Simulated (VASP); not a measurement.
A VASP calculation is set up with these files.

POSCAR:
```
TiSe2
1
    1.8054000000    -3.1270450000     0.0000000000
    1.8054000000     3.1270450000     0.0000000000
    0.0000000000     0.0000000000     6.1302000000
Ti Se
1 2
Direct
  0.0000000000   0.0000000000   0.0000000000
  0.3333330000   0.6666670000   0.2550000000
  0.6666670000   0.3333330000   0.7450000000
```

KPOINTS:
```
Automatic mesh
0
Gamma
7 7 4
0 0 0
```

INCAR:
```
SYSTEM = TiSe2
PREC = Accurate
ENCUT = 400
EDIFF = 1E-6
NELM = 100
ALGO = Normal
LREAL = .FALSE.
LASPH = .TRUE.
ISMEAR = 1
SIGMA = 0.1
GGA = PE
LMAXMIX = 4
LWAVE = .FALSE.
LCHARG = .FALSE.
ISIF = 2
NBANDS = 10
```

POTCAR, in this order: Ti_sv Se (PBE.64 set). Program: vasp_std.

What VASP printed:

standard output:
```
 POSCAR found type information on POSCAR TiSe
 POSCAR found :  2 types and       3 ions
 Reading from existing POTCAR
 Reading from existing POTCAR
 LDA part: xc-table for (Slater+PW92), standard interpolation

 -----------------------------------------------------------------------------
|                                                                             |
|     EEEEEEE  RRRRRR   RRRRRR   OOOOOOO  RRRRRR      ###     ###     ###     |
|     E        R     R  R     R  O     O  R     R     ###     ###     ###     |
|     E        R     R  R     R  O     O  R     R     ###     ###     ###     |
|     EEEEE    RRRRRR   RRRRRR   O     O  RRRRRR       #       #       #      |
|     E        R   R    R   R    O     O  R   R                               |
|     E        R    R   R    R   O     O  R    R      ###     ###     ###     |
|     EEEEEEE  R     R  R     R  OOOOOOO  R     R     ###     ###     ###     |
|                                                                             |
|     The number of bands is not sufficient to hold all electrons. I am       |
|     sorry, but this calculation does not make sense. If you want to         |
|     calculate only selected states, you need to set either EFERMI or        |
|     EREF. EREF specifies around which energy states are supposed to be      |
|     calculated.                                                             |
|     I found NBANDS = 10, NELECT = 24.                                       |
|                                                                             |
|       ---->  I REFUSE TO CONTINUE WITH THIS SICK JOB ... BYE!!! <----       |
|                                                                             |
 -----------------------------------------------------------------------------
```

Question: From input and log, find the fault in this run and mend it.

Answer: The cause: NBANDS is too small to hold all electrons. VASP stops with an error: The number of bands is not sufficient to hold all electrons. I am sorry, but this calculation does not make sense. If you want to calculate only selected states, you need to set either EFERMI or EREF. EREF specifies around which energy states are supposed to be calculated. I found NBANDS = 10, NELECT = 24. ----> I REFUSE TO CONTINUE WITH THIS SICK JOB ... BYE!!! <---- To mend it, remove NBANDS.

The mended run (PBE GGA, plane waves, VASP's PBE PAW potentials (set 64)) converges, and its OSZICAR ends with
```
   1 F= -.18146029E+02 E0= -.18146120E+02  d E =0.272334E-03
```

The compound is TiSe2 in the 1T layered structure. The cell was not relaxed at this level.
